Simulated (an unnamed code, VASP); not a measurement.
# TaC: VASP beside the unnamed code

One calculation is typed for both programs; each brings its own data sets. How far apart do they land? The structure shown is the end of the unnamed-code relaxation below.

Program: the unnamed code. Level of theory: plane waves, with VASP 6.6.1 beside it; PBEsol. Results are calculated unless marked as measured.

## 1. Set-up

The structure is tetragonal, space group I4/mmm (No. 139). The conventional cell has a = 3.108 Å, b = 3.108 Å, c = 4.457 Å, α = 90.00°, β = 90.00°, γ = 90.00°. Nearest to Ta lie 6 C at 2.20 to 2.23 Å. Nearest to C lie 6 Ta at 2.20 to 2.23 Å. Farther neighbours are not listed.

Structure file:

```cif
data_structure
_symmetry_space_group_name_H-M 'P 1'
_symmetry_Int_Tables_number 1
_cell_length_a 3.1080
_cell_length_b 3.1080
_cell_length_c 4.4573
_cell_angle_alpha 90.000
_cell_angle_beta 90.000
_cell_angle_gamma 90.000
_cell_volume 43.06
loop_
_atom_site_label
_atom_site_type_symbol
_atom_site_fract_x
_atom_site_fract_y
_atom_site_fract_z
_atom_site_occupancy
Ta1 Ta 0.00000 0.00000 0.00000 1
Ta2 Ta 0.50000 0.50000 0.50000 1
C3 C 0.00000 0.00000 0.50000 1
C4 C 0.50000 0.50000 0.00000 1
```

## 2. The unnamed code: relaxation, PBEsol

The unnamed code runs on its PAW soft_1 files.

This run makes the geometry at which the two programs are then compared.

Input file input.yaml:

```yaml
crystal:
  lattice:
    - [3.10798224, 0.0, 0.0]
    - [0.0, 3.10798224, 0.0]
    - [0.0, 0.0, 4.466386488]
  atoms:
    - { symbol: Ta, position: [0.0, 0.0, 0.0] }
    - { symbol: Ta, position: [0.5, 0.5, 0.5] }
    - { symbol: C, position: [0.0, 0.0, 0.5] }
    - { symbol: C, position: [0.5, 0.5, 0.0] }
kpoints:
  mp_grid: { grid: [14, 14, 10] }
scf:
  occupations: { method: fermi_dirac, width: 0.05 }
hamiltonian:
  xc: pbesol
  pseudopotentials: { kind: paw, paw: { folder: soft_1 }, xc_functional: pbe }
basis:
  ecutwfc: 600
output:
  forces: true
  stress: true
relax:
  f_tol: 0.005
  max_steps: 70
  cell: { stress_tol: 0.02, p_target: 0, fix: [a, b, alpha, beta, gamma] }
```

Command:

```bash
> dft run input.yaml --threads 4 --pin off --max-ram 10240MiB --backend cpu --events-out ev --progress --plain --runs-dir out
```

Numbers of over 12 decimals in the logs are rounded to 6 here.

Log:

```text
Engine: dft, aarch64-unknown-linux-gnu
Pseudopotentials: kind: paw
Pseudopotential: Ta, paw, valence charge 13, recommended cutoff 420 eV (normal), soft_1/Ta.paw
Pseudopotential: C, paw, valence charge 4, recommended cutoff 420 eV (normal), soft_1/C.paw
Functional definition: PBEsol
  exchange = pbesol_x
  correlation = pbesol_c
Crystal: 4 atoms, lattice volume = 43.143 Å³
Basis set: ecut = 600 eV, 1449 PW (Γ), exchange–correlation on 50×50×72 points (8 copies of the dense FFT grid, shifted against one another)
Bands: 21, of which v1, the nominal top of the filled ones, is band 17 counted from 1 (16 counted from 0)
Symmetry: 32 space group operations
Space group: I4/mmm (ITA 139), of the structure as read, at distance tolerance 3.5e-5 Å
k-points: 216 of 1960
Non-local potential: Ta, projectors of the file, l = 0: 3, l = 1: 2, l = 2: 2, l = 3: 1
Non-local potential: C, projectors of the file, l = 0: 2, l = 1: 2, l = 2: 1
PAW form: soft (Blöchl's): semilocal exchange-correlation on the pseudo side does not see the compensation charge
PAW frozen core: Ta, regenerated for the run's functional, and the local potential with it (the file was generated under x = pbe(κ = 0.804, μ = 0.219515), c = pbe(β = 0.066725))
PAW frozen core: C, regenerated for the run's functional, and the local potential with it (the file was generated under x = pbe(κ = 0.804, μ = 0.219515), c = pbe(β = 0.066725))
PAW one-centre angular grid: Ta, 590 points (default); XC on 64 Gauss nodes
PAW one-centre angular grid: C, 110 points (default); XC on 64 Gauss nodes
Initial density: superposition of atomic densities (chi_scale 0.1, normalization cell, long waves kept (reshape's long-wave potential 0.00 eV rms))
Initial wavefunctions: pseudopotential atomic-orbital guess
Functional: x = pbesol(κ = 0.804, μ = 0.123457), c = pbesol(β = 0.046)
SCF iter   1: F=—  HF=-20112.620771 eV  |F-HF|=—  |Δ(HF+E_count)|=         —  Δρ=1.05e-1  dr2=6.66e0  ethr=3.10e-3  ⟨swp⟩=5.1  Hψ=19709  notcnv=0
preconditioner: auto → Kerker (q_TF=auto, 2.622 Å⁻¹)  [metal: Δε(μ)=0.055 eV  Ē_g=9.232 eV  σ=0.050 eV  W_gap=0.25  n_scr=14 (ndim 8)  ℏωp=24.0 eV  f_vac=0.000  D(μ)=1.22/eV (n_scr^D=6)]
SCF iter   2: F=—  HF=-20111.027386 eV  |F-HF|=—  |Δ(HF+E_count)|=    1.59e0  Δρ=3.36e-2  dr2=5.08e-1  ethr=3.10e-3  ⟨swp⟩=2.3  Hψ=9034  notcnv=0  defer=31
SCF iter   3: F=—  HF=-20110.913343 eV  |F-HF|=—  |Δ(HF+E_count)|=   1.14e-1  Δρ=1.36e-2  dr2=3.61e-2  ethr=1.50e-3  ⟨swp⟩=2.0  Hψ=7300  notcnv=0  defer=31
SCF iter   4: F=—  HF=-20110.908264 eV  |F-HF|=—  |Δ(HF+E_count)|=   5.08e-3  Δρ=1.01e-3  dr2=3.37e-4  ethr=1.06e-4  ⟨swp⟩=2.4  Hψ=6355  notcnv=0  defer=31
SCF iter   5: F=—  HF=-20110.908285 eV  |F-HF|=—  |Δ(HF+E_count)|=   2.10e-5  Δρ=1.81e-4  dr2=8.01e-6  ethr=9.91e-7  ⟨swp⟩=2.1  Hψ=6653  notcnv=0  defer=31
SCF iter   6: F=—  HF=-20110.908301 eV  |F-HF|=—  |Δ(HF+E_count)|=   1.60e-5  Δρ=4.39e-5  dr2=7.38e-7  ethr=2.35e-8  ⟨swp⟩=2.6  Hψ=8019  notcnv=0  defer=31
SCF iter   7: F=-20110.908300 eV  HF=-20110.908300 eV  |F-HF|=8.00e-11  |Δ(HF+E_count)|=   1.74e-7  Δρ=4.46e-6  dr2=3.64e-9  ethr=2.94e-10  ⟨swp⟩=4.1  Hψ=16213  notcnv=0
SCF 1 converged in 7 iterations: F = -20110.908300 eV  dr2 = 3.64e-9
  greatest PAW one-centre occupation: 0.999 electrons in one spin orbital (limit 2), on the Ta atom at site 1 (counted from 0), in its partial waves of l = 0
relax step   1: F+E_penalty+E_count = -20110.90830037 eV  Δ(F+E_penalty+E_count) = +0.000e0 eV  max|allowed force component| = 6.027e-30 eV/Å  Δτ_max = 0.0000 Å  P = +5.139 GPa  Ω = 43.143 Å³  fix = [a, b, alpha, beta, gamma]  reactions: a +8.536, b +8.536 GPa  (7 SCF iters, dr2 threshold 1.00e-7 eV, accepted)
[...]
relax step   2: F+E_penalty+E_count = -20110.90872591 eV  Δ(F+E_penalty+E_count) = -4.255e-4 eV  max|allowed force component| = 3.106e-30 eV/Å  Δτ_max = 0.0000 Å  P = +6.062 GPa  Ω = 43.029 Å³  energy of the carried Pulay correction = +1.087e-5 eV  fix = [a, b, alpha, beta, gamma]  reactions: a +8.840, b +8.840 GPa  (4 SCF iters, dr2 threshold 4.00e-7 eV, accepted)
[...]
relax step   3: F+E_penalty+E_count = -20110.90876536 eV  Δ(F+E_penalty+E_count) = -3.945e-5 eV  max|allowed force component| = 5.645e-30 eV/Å  Δτ_max = 0.0000 Å  P = +5.844 GPa  Ω = 43.055 Å³  energy of the carried Pulay correction = +8.324e-6 eV  fix = [a, b, alpha, beta, gamma]  reactions: a +8.766, b +8.766 GPa  (3 SCF iters, dr2 threshold 4.00e-7 eV, accepted)
[...]
relax step   4: F+E_penalty+E_count = -20110.90875700 eV  Δ(F+E_penalty+E_count) = +8.363e-6 eV  max|allowed force component| = 6.829e-30 eV/Å  Δτ_max = 0.0000 Å  P = +5.844 GPa  Ω = 43.055 Å³  fix = [a, b, alpha, beta, gamma]  reactions: a +8.768, b +8.768 GPa  stress off target by 4.62e-3 GPa on what of the cell is left free  SCF on the basis re-selected at this cell (its energy is not comparable with the rows above)  (5 SCF iters)
basis re-selected at this cell: Δ(F+E_penalty+E_count) = +8.363e-6 eV, ΔP = -0.001 GPa vs the last step (what re-selecting the basis moved, of the pressure what is left beyond the Pulay correction that the steps carried, after the strain that the cell walked since its last selection, with what the two solves' SCF thresholds leave and, on support functions, any second-order correction that the steps lacked; it is no m [...]
SCF converged after 5 iterations
Free energy (F): -20110.908757 eV
Harris-Foulkes:  -20110.908757 eV  (|F-HF|=1.09e-11)
Internal energy: -20110.900171 eV  (E = F + TS)
E sigma→0 (E₀):  -20110.904464 eV
Entropy (-TS):   -0.008586 eV (-2.146 meV/atom)
Fermi energy:    20.376647 eV
--- Per-component energies (eV) ---
  E_band       = -117.022274
  E_kinetic    = 964.237670
  E_local      = -1063.038763  (includes V_loc(G=0)·N_el)
  E_nonlocal   = 30.313504
  E_hartree    = 382.536184
  E_xc         = -735.044872
  E_vxc        = -587.793663  (∫ρ·V_xc dr)
  E_paw        = -16555.082007  (= ΣΔE_a)
  E_vpaw       = -225.813446  (= ΣTr[D̂ρ^β])
  E_aug_tail   = 0.000062  (compensation charges beyond the density's cutoff)
  E_ewald      = -3135.291575
  E_core_change = 0.469627  (= ΣΔE_core)
  E_smearing   = -0.008586  (= −TS)
  E_closure    = 0.000000  (closes the sum)
  Σ components = -20110.908757   (vs F -20110.908757, Δ=0.00e0)
--- Forces (eV/Å), atoms counted from 1 ---
  atom   1  Ta     0.00000000     0.00000000     0.00000000
  atom   2  Ta     0.00000000     0.00000000     0.00000000
  atom   3  C      0.00000000     0.00000000     0.00000000
  atom   4  C      0.00000000     0.00000000     0.00000000
  max |Σ_I F_I| component: 1.69e-29 eV/Å
--- Stress (GPa, compression-positive) ---
        8.768117      -0.000000       0.000000
       -0.000000       8.768117       0.000000
        0.000000       0.000000      -0.004621
  P = ⅓ Tr σ = 5.8439 GPa (58.439 kbar)
--- Relaxed structure (3 steps of the walk, 3 accepted, 1 SCFs on fresh bases) ---
  F+E_penalty+E_count = -20110.90875700 eV   max|allowed force component| = 6.829e-30 eV/Å   (the final SCF, on the basis selected at the relaxed cell)
  cell:  # Å, volume = 43.0554 Å³
    - [3.10798224, 0, 0.0]
    - [0, 3.10798224, 0.0]
    - [0.0, 0.0, 4.457288]
  atoms:
    - { symbol: Ta, position: [0, 0, 0.0] }
    - { symbol: Ta, position: [0.5, 0.5, 0.5] }
    - { symbol: C, position: [0, 0, 0.5] }
    - { symbol: C, position: [0.5, 0.5, 0.0] }
```

Elapsed: 11 s, on 4 threads of Arm Neoverse V2, shared host; peak memory 0.55 GiB.

## 3. VASP: single point, PBEsol, pair 1

The same cell, functional, mesh and smearing now go to VASP, with its own data sets.

Lines of VASP's logs that name or quote its potential files are left out.

Input file INCAR:

```
SYSTEM = TaC
PREC = Accurate
ENCUT = 600
EDIFF = 1E-06
NELM = 120
ISMEAR = -1
SIGMA = 0.05
LREAL = .FALSE.
ALGO = Normal
GGA = PS
NBANDS = 21
LASPH = .TRUE.
LORBIT = 11
LWAVE = .FALSE.
LCHARG = .FALSE.
ISIF = 2
GGA_COMPAT = .FALSE.
KPAR = 2
```

Input file POSCAR:

```
TaC
1.0
    3.1079822400      0.0000000000      0.0000000000
    0.0000000000      3.1079822400      0.0000000000
    0.0000000000      0.0000000000      4.4572877697
Ta C
2 2
Direct
    0.0000000000      0.0000000000      0.0000000000
    0.5000000000      0.5000000000      0.5000000000
    0.0000000000      0.0000000000      0.5000000000
    0.5000000000      0.5000000000      0.0000000000
```

Input file KPOINTS:

```
Automatic mesh
0
Gamma
14 14 10
0 0 0
```

Potentials, in the order of the species: Ta_pv and C (PBE family, release 64).

Command:

```bash
> mpirun -np 2 vasp_std
```

Log:

```text
[banner, memory and clock lines left out]
running    2 mpi-ranks, on    1 nodes
 distrk:  each k-point on    1 cores,    2 groups
 distr:  one band on    1 cores,    1 groups

 POSCAR found type information on POSCAR TaC
 POSCAR found :  2 types and       4 ions
|                                                                             |
|               ----> ADVICE to this user running VASP <----                  |
|                                                                             |
|     You enforced a specific xc type in the INCAR file but a different       |
|     [... a line on the potential file left out ...]
|     I HOPE YOU KNOW WHAT YOU ARE DOING!                                     |
|                                                                             |

 LDA part: xc-table for (Slater+PW92), standard interpolation
 POSCAR, INCAR and KPOINTS ok, starting setup
 FFT: planning ... GRIDC
 FFT: planning ... GRID_SOFT
 FFT: planning ... GRID
 WAVECAR not read
 entering main loop
       N       E                     dE             d eps       ncg     rms          rms(c)
DAV:   1     0.244147268123E+03    0.24415E+03   -0.17873E+04  9072   0.165E+03
DAV:   2    -0.415955207130E+02   -0.28574E+03   -0.27593E+03 10557   0.433E+02
DAV:   3    -0.533352623402E+02   -0.11740E+02   -0.11475E+02 11627   0.777E+01
DAV:   4    -0.535126887759E+02   -0.17743E+00   -0.17634E+00 11239   0.910E+00
DAV:   5    -0.535157687204E+02   -0.30799E-02   -0.30777E-02 11542   0.100E+00    0.368E+01
DAV:   6    -0.471811489042E+02    0.63346E+01   -0.30007E+01 10429   0.322E+01    0.149E+01
DAV:   7    -0.470759663356E+02    0.10518E+00   -0.91356E-01 10804   0.610E+00    0.777E+00
DAV:   8    -0.470299449453E+02    0.46021E-01   -0.10287E-01 10152   0.210E+00    0.365E-01
DAV:   9    -0.470276954566E+02    0.22495E-02   -0.15847E-02 11052   0.615E-01    0.160E-01
DAV:  10    -0.470274608864E+02    0.23457E-03   -0.24796E-03 11105   0.399E-01    0.413E-02
DAV:  11    -0.470274160779E+02    0.44809E-04   -0.13462E-04 11567   0.911E-02    0.186E-02
DAV:  12    -0.470274129075E+02    0.31704E-05   -0.21611E-05 11942   0.325E-02    0.626E-03
DAV:  13    -0.470274125177E+02    0.38978E-06   -0.15897E-06  7249   0.937E-03
   1 F= -.47027413E+02 E0= -.47023173E+02  d E =-.847891E-02
```

Hardware: 2 MPI ranks of Intel Xeon Platinum 8259CL at 2.50GHz (Skylake/Cascade Lake), shared host.

OUTCAR, selected parts (step 3):

```text
ion  position               nearest neighbor table
   1  0.000  0.000  0.000-   4 2.20   4 2.20   4 2.20   4 2.20   3 2.23   3 2.23   2 3.13   2 3.13
                             2 3.13   2 3.13   2 3.13   2 3.13   2 3.13   2 3.13
   2  0.500  0.500  0.500-   3 2.20   3 2.20   3 2.20   3 2.20   4 2.23   4 2.23   1 3.13   1 3.13
                             1 3.13   1 3.13   1 3.13   1 3.13   1 3.13   1 3.13
   3  0.000  0.000  0.500-   2 2.20   2 2.20   2 2.20   2 2.20   1 2.23   1 2.23
   4  0.500  0.500  0.000-   1 2.20   1 2.20   1 2.20   1 2.20   2 2.23   2 2.23

  LATTYP: Found a simple tetragonal cell.
 ALAT       =     3.1079822400
 C/A-ratio  =     1.4341419691

 Subroutine GETGRP returns: Found 16 space group operations
 (whereof 16 operations were pure point group operations)

The static configuration has the point symmetry D_4h.

 Found    216 irreducible k-points:

   k-points           NKPTS =    216   k-points in BZ     NKDIM =    216   number of bands    NBANDS=     21

   dimension x,y,z NGX =    28 NGY =   28 NGZ =   36
   dimension x,y,z NGXF=    56 NGYF=   56 NGZF=   72

   ENCUT  =  600.0 eV  44.10 Ry    6.64 a.u.   6.21  6.21  8.90*2*pi/ulx,y,z

   NELECT =      30.0000    total number of electrons

 k-points in reciprocal lattice and weights: Automatic mesh
   0.00000000  0.00000000  0.00000000       0.001
   0.07142857  0.00000000  0.00000000       0.002
   0.14285714  0.00000000  0.00000000       0.002
   0.21428571  0.00000000  0.00000000       0.002
   0.28571429  0.00000000  0.00000000       0.002
   0.35714286  0.00000000  0.00000000       0.002
   0.42857143  0.00000000  0.00000000       0.002
   0.50000000  0.00000000  0.00000000       0.001
   0.07142857  0.07142857  0.00000000       0.002
[...]
0.50000000  0.42857143  0.50000000       0.002
   0.50000000  0.50000000  0.50000000       0.001

 average (electrostatic) potential at core
       1 -34.6426       2 -34.6426       3 -46.6542       4 -46.6542

 E-fermi :   8.5547

 k-point     1 :       0.0000    0.0000    0.0000
  band No.  band energies     occupation
    ...
     14       7.1619      2.00000
     15       7.1619      2.00000
     16       7.9968      1.99997
     17       8.0833      1.99984
     18       8.0833      1.99984
     19       9.0731      0.00006
     20       9.2785      0.00000
     21      11.2222      0.00000

 k-point     2 :       0.0714    0.0000    0.0000
  band No.  band energies     occupation
    ...
     14       6.8442      2.00000
     15       7.2075      2.00000
     16       7.2193      2.00000
     17       8.0078      1.99996
     18       8.4065      1.90188
     19       9.5272      0.00000
     20      10.3070      0.00000
     21      11.7126      0.00000

 k-point     3 :       0.1429    0.0000    0.0000
  band No.  band energies     occupation
    ...
     13       5.9777      2.00000
     14       6.0864      2.00000
     15       7.0094      2.00000
     16       7.3903      2.00000
     17       8.2999      1.98783
     18       9.0061      0.00024
     19      10.2317      0.00000
     20      11.8792      0.00000
     21      12.5183      0.00000

  Total        2.5947461      2.5947461      0.2228113      0.0000000     -0.0000000     -0.0000000
  in kB       96.5556573     96.5556573      8.2912511      0.0000000     -0.0000000     -0.0000000
  external PRESSURE =      67.1341886 kB  Pullay stress =       0.0000000 kB

  energy-cutoff  :      600.00
  volume of cell :       43.06
      direct lattice vectors                 reciprocal lattice vectors
     3.107982240  0.000000000  0.000000000     0.321752160  0.000000000  0.000000000
     0.000000000  3.107982240  0.000000000     0.000000000  0.321752160  0.000000000
     0.000000000  0.000000000  4.457287770     0.000000000  0.000000000  0.224351680

 POSITION                                       TOTAL-FORCE (eV/Angst)
 -----------------------------------------------------------------------------------
      0.00000      0.00000      0.00000         0.000000      0.000000     -0.000000
      1.55399      1.55399      2.22864        -0.000000     -0.000000      0.000000
      0.00000      0.00000      2.22864         0.000000      0.000000     -0.000000
      1.55399      1.55399      0.00000         0.000000      0.000000     -0.000000
 -----------------------------------------------------------------------------------
    total drift:                                0.000000      0.000000      0.000000

  FREE ENERGIE OF THE ION-ELECTRON SYSTEM (eV)
  ---------------------------------------------------
  free  energy   TOTEN  =       -47.0274125177 eV

  energy  without entropy=      -47.0189336032  energy(sigma->0) =      -47.02317306

 total charge
# of ion       s       p       d       tot
------------------------------------------
    1        0.309   6.291   2.442   9.042
    2        0.309   6.291   2.442   9.042
    3        0.862   1.592   0.000   2.454
    4        0.862   1.592   0.000   2.454
--------------------------------------------------
tot          2.341  15.767   4.884  22.991

[... 3 further parts left out ...]
```

The run ends at a pressure of 6.71 GPa.

## 4. Differences

Known differences besides the potentials themselves: the data sets hold 34 valence electrons in the unnamed code (on its PAW soft_1 files) and 30 in VASP; the unnamed code makes its cores anew for this functional, VASP keeps those of its PBE data sets; the unnamed code's pressure holds a Pulay correction, VASP's none. Total energies have different zeros and are not compared.

Compared:

```
      quantity  unnamed  VASP  difference
pressure (GPa)    5.84  6.71       -0.87
```

## 5. The unnamed code: relaxation, PBEsol

This run makes the geometry at which the two programs are then compared. The cell compared in this pair holds 43.81 Å³, against 43.06 Å³ for the pair before.

The structure compared here is the end of the unnamed-code relaxation.

input.yaml, as its differences from that of step 2:

```diff
@@ -2,5 +2,5 @@
   lattice:
-    - [3.10798224, 0.0, 0.0]
-    - [0.0, 3.10798224, 0.0]
-    - [0.0, 0.0, 4.466386488]
+    - [3.139376, 0.0, 0.0]
+    - [0.0, 3.139376, 0.0]
+    - [0.0, 0.0, 4.439748]
   atoms:
```

Command:

```bash
> dft run input.yaml --threads 4 --pin off --max-ram 10240MiB --backend cpu --events-out ev --progress --plain --runs-dir out
```

Log:

```text
[...]
Crystal: 4 atoms, lattice volume = 43.757 Å³
Basis set: ecut = 600 eV, 1465 PW (Γ), exchange–correlation on 54×54×72 points (8 copies of the dense FFT grid, shifted against one another)
Bands: 21, of which v1, the nominal top of the filled ones, is band 17 counted from 1 (16 counted from 0)
Symmetry: 32 space group operations
[...]
k-points: 216 of 1960
[...]
0.000000       0.000000      -0.001988
  P = ⅓ Tr σ = -0.4771 GPa (-4.771 kbar)
--- Relaxed structure (3 steps of the walk, 3 accepted, 1 SCFs on fresh bases) ---
[...]
cell:  # Å, volume = 43.8119 Å³
    - [3.139376, 0, 0.0]
    - [0, 3.139376, 0.0]
    - [0.0, 0.0, 4.445346]
  atoms:
    - { symbol: Ta, position: [0, 0, 0.0] }
    - { symbol: Ta, position: [0.5, 0.5, 0.5] }
    - { symbol: C, position: [0, 0, 0.5] }
    - { symbol: C, position: [0.5, 0.5, 0.0] }
[key lines of the parts left out:]
SCF converged after 5 iterations
Free energy (F): -20110.930107 eV
Fermi energy:    19.985918 eV
```

Wall time 11 s (4 threads of Arm Neoverse V2, shared host); peak memory 0.56 GiB.

[end of part 1 of 2]

[Lines on the potential files, build, host, timing and source positions are cut from VASP's logs without a mark.]

[Logs are printed without paths, hosts, clocks, repeated set-up lines and the standing remarks that a program may print on its own settings, such as how far it seeks lower states.]

[Hosts, paths, dates, database ids (printed as entryN), source tags and the programs' standing remarks are cut or masked in the printed files.]

[VASP runs that did not converge can be left out without a line of their own.]
